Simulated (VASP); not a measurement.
Here is the system:

```yaml
crystal:
  lattice:
    - [2.82727, 0.00000, 0.00000]
    - [0.00000, 3.99837, 0.00000]
    - [0.00000, 0.00000, 28.83626]
  atoms:
    - { symbol: Li, position: [0.00000, 0.00000, 0.28367] }
    - { symbol: Li, position: [0.50000, 0.50000, 0.32467] }
    - { symbol: Li, position: [0.00000, 0.00000, 0.37812] }
    - { symbol: Li, position: [0.50000, 0.50000, 0.42608] }
    - { symbol: Li, position: [0.00000, 0.00000, 0.47570] }
    - { symbol: Li, position: [0.50000, 0.50000, 0.52430] }
    - { symbol: Li, position: [0.00000, 0.00000, 0.57392] }
    - { symbol: Li, position: [0.50000, 0.50000, 0.62188] }
    - { symbol: Li, position: [0.00000, 0.00000, 0.67533] }
    - { symbol: Li, position: [0.50000, 0.50000, 0.71633] }
    - { symbol: H, position: [0.50000, 0.00000, 0.32678] }
    - { symbol: H, position: [0.00000, 0.50000, 0.27991] }
    - { symbol: H, position: [0.50000, 0.00000, 0.42621] }
    - { symbol: H, position: [0.00000, 0.50000, 0.37761] }
    - { symbol: H, position: [0.50000, 0.00000, 0.52440] }
    - { symbol: H, position: [0.00000, 0.50000, 0.47560] }
    - { symbol: H, position: [0.50000, 0.00000, 0.62239] }
    - { symbol: H, position: [0.00000, 0.50000, 0.57379] }
    - { symbol: H, position: [0.50000, 0.00000, 0.72009] }
    - { symbol: H, position: [0.00000, 0.50000, 0.67322] }
```

Level of theory: PBE GGA, VASP's PBE PAW potentials (set 64) (plane waves; VASP 6.6.1). Numerical set-up: PREC = Normal, LREAL = Auto, 450 eV cut-off, 7×5×1 Γ-centred mesh, Gaussian smearing of 0.050 eV, potentials Li_sv H.

Problem. Predict the energy per atom (σ→0).

Solution. 
```json
{
  "energy per atom (σ→0)": "-3.013 eV/atom"
}
```

Only differences to runs with the same potentials and settings are physical.

The cell is a thin slab with vacuum, built from LiH (rock salt): (110) face.
